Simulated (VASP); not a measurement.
OSZICAR of a VASP run on CuZn (CsCl type):

File OSZICAR:
```
       N       E                     dE             d eps       ncg     rms          rms(c)
DAV:   1     0.101655712209E+03    0.10166E+03   -0.99251E+03  6696   0.213E+03
DAV:   2    -0.343464058785E+01   -0.10509E+03   -0.10228E+03  6508   0.306E+02
DAV:   3    -0.606373773277E+01   -0.26291E+01   -0.26192E+01  8093   0.660E+01
DAV:   4    -0.608026130034E+01   -0.16524E-01   -0.16522E-01  7509   0.462E+00
DAV:   5    -0.608049517761E+01   -0.23388E-03   -0.23388E-03  8780   0.574E-01    0.948E+00
DAV:   6    -0.591706081435E+01    0.16343E+00   -0.16975E+01  6933   0.108E+02    0.598E+00
DAV:   7    -0.500845974139E+01    0.90860E+00   -0.37918E+00  6843   0.103E+02    0.224E+00
DAV:   8    -0.501173496814E+01   -0.32752E-02   -0.18666E-01  8744   0.600E+00    0.126E+00
DAV:   9    -0.500225380033E+01    0.94812E-02   -0.20772E-02  7934   0.376E+00    0.525E-02
DAV:  10    -0.500226325418E+01   -0.94538E-05   -0.48024E-04  7919   0.311E-01    0.261E-02
DAV:  11    -0.500226648074E+01   -0.32266E-05   -0.14616E-05  9609   0.745E-02    0.134E-02
DAV:  12    -0.500226546478E+01    0.10160E-05   -0.84058E-07  4570   0.326E-02    0.172E-03
DAV:  13    -0.500226525227E+01    0.21251E-06   -0.65759E-07  4003   0.221E-02
   1 F= -.50022653E+01 E0= -.50020773E+01  d E =-.563771E-03
```

**Question.** Which electronic solver shows in the log?

**Answer.** It is blocked Davidson (ALGO = Normal, or the opening steps of other solvers). The INCAR had ALGO = Normal.

**Question.** Can the final energy be trusted as converged?

**Answer.** The calculation finished and met its thresholds. It stopped with EDIFF = 1E-6, NELM = 100 (PBE GGA, plane waves, VASP's PBE PAW potentials (set 64)).

The compound is CuZn in the CsCl type structure. The cell was not relaxed at this level, atoms are displaced from their ideal sites. The electron count is odd and the run is not spin-polarised, which forces a metal.
